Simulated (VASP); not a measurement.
A convergence study with VASP on Ta (bcc): a few settings are varied, all else stays as given below, so the limit is that of these other settings.

```
CELL_PARAMETERS angstrom
     -1.65000     1.65000     1.65000
      1.65000    -1.65000     1.65000
      1.65000     1.65000    -1.65000
ATOMIC_POSITIONS crystal
  Ta 0.00000 0.00000 0.00000
```

All values below come from PBEsol GGA, VASP's PBE PAW potentials (set 64) (plane waves; VASP 6.6.1). The last row used: 550 eV cut-off, 23×23×23 Γ-centred mesh, second-order Methfessel-Paxton smearing of 0.40 eV, potentials Ta_pv.

```json
[
 {"setting": "ISMEAR = -1, SIGMA = 0.01, 8×8×8 mesh", "E (eV/atom)": "-12.5745", "pressure (GPa)": "-5.27", "irreducible k-points": "29"},
 {"setting": "ISMEAR = -1, SIGMA = 0.2, 8×8×8 mesh", "E (eV/atom)": "-12.5713", "pressure (GPa)": "-3.46", "irreducible k-points": "29"},
 {"setting": "ISMEAR = 0, SIGMA = 0.01, 8×8×8 mesh", "E (eV/atom)": "-12.5744", "pressure (GPa)": "-5.27", "irreducible k-points": "29"},
 {"setting": "ISMEAR = 0, SIGMA = 0.2, 8×8×8 mesh", "E (eV/atom)": "-12.5734", "pressure (GPa)": "-4.91", "irreducible k-points": "29"},
 {"setting": "ISMEAR = 1, SIGMA = 0.01, 8×8×8 mesh", "E (eV/atom)": "-12.5743", "pressure (GPa)": "-5.27", "irreducible k-points": "29"},
 {"setting": "ISMEAR = 1, SIGMA = 0.2, 8×8×8 mesh", "E (eV/atom)": "-12.5740", "pressure (GPa)": "-5.28", "irreducible k-points": "29"},
 {"setting": "ISMEAR = 2, SIGMA = 0.01, 8×8×8 mesh", "E (eV/atom)": "-12.5743", "pressure (GPa)": "-5.27", "irreducible k-points": "29"},
 {"setting": "ISMEAR = 2, SIGMA = 0.2, 8×8×8 mesh", "E (eV/atom)": "-12.5742", "pressure (GPa)": "-5.36", "irreducible k-points": "29"},
 {"setting": "ISMEAR = -1, SIGMA = 0.05, 17×17×17 mesh", "E (eV/atom)": "-12.5493", "pressure (GPa)": "-3.27", "irreducible k-points": "165"},
 {"setting": "ISMEAR = -1, SIGMA = 0.2, 17×17×17 mesh", "E (eV/atom)": "-12.5527", "pressure (GPa)": "-2.51", "irreducible k-points": "165"},
 {"setting": "ISMEAR = 0, SIGMA = 0.05, 17×17×17 mesh", "E (eV/atom)": "-12.5494", "pressure (GPa)": "-3.34", "irreducible k-points": "165"},
 {"setting": "ISMEAR = 0, SIGMA = 0.2, 17×17×17 mesh", "E (eV/atom)": "-12.5493", "pressure (GPa)": "-3.17", "irreducible k-points": "165"},
 {"setting": "ISMEAR = 1, SIGMA = 0.05, 17×17×17 mesh", "E (eV/atom)": "-12.5494", "pressure (GPa)": "-3.34", "irreducible k-points": "165"},
 {"setting": "ISMEAR = 1, SIGMA = 0.2, 17×17×17 mesh", "E (eV/atom)": "-12.5495", "pressure (GPa)": "-3.29", "irreducible k-points": "165"},
 {"setting": "ISMEAR = 2, SIGMA = 0.05, 17×17×17 mesh", "E (eV/atom)": "-12.5494", "pressure (GPa)": "-3.32", "irreducible k-points": "165"},
 {"setting": "ISMEAR = 2, SIGMA = 0.2, 17×17×17 mesh", "E (eV/atom)": "-12.5494", "pressure (GPa)": "-3.31", "irreducible k-points": "165"},
 {"setting": "ISMEAR = -1, SIGMA = 0.05, 23×23×23 mesh", "E (eV/atom)": "-12.5489", "pressure (GPa)": "-3.16", "irreducible k-points": "364"},
 {"setting": "ISMEAR = -1, SIGMA = 0.4, 23×23×23 mesh", "E (eV/atom)": "-12.5780", "pressure (GPa)": "-0.54", "irreducible k-points": "364"},
 {"setting": "ISMEAR = 0, SIGMA = 0.05, 23×23×23 mesh", "E (eV/atom)": "-12.5492", "pressure (GPa)": "-3.21", "irreducible k-points": "364"},
 {"setting": "ISMEAR = 0, SIGMA = 0.4, 23×23×23 mesh", "E (eV/atom)": "-12.5492", "pressure (GPa)": "-2.78", "irreducible k-points": "364"},
 {"setting": "ISMEAR = 1, SIGMA = 0.05, 23×23×23 mesh", "E (eV/atom)": "-12.5492", "pressure (GPa)": "-3.23", "irreducible k-points": "364"},
 {"setting": "ISMEAR = 1, SIGMA = 0.4, 23×23×23 mesh", "E (eV/atom)": "-12.5471", "pressure (GPa)": "-3.25", "irreducible k-points": "364"},
 {"setting": "ISMEAR = 2, SIGMA = 0.05, 23×23×23 mesh", "E (eV/atom)": "-12.5492", "pressure (GPa)": "-3.23", "irreducible k-points": "364"},
 {"setting": "ISMEAR = 2, SIGMA = 0.4, 23×23×23 mesh", "E (eV/atom)": "-12.5477", "pressure (GPa)": "-3.26", "irreducible k-points": "364"}
]
```

Left out are rungs that failed or repeat a setting and relaxations that didn't move; long series are thinned to 24 rows.

The compound is Ta in the bcc structure. The cell was not relaxed at this level. E is the energy extrapolated to zero smearing, not the free energy, which depends more strongly on the width under Fermi-Dirac (ISMEAR = -1) and Gaussian (ISMEAR = 0) smearing.
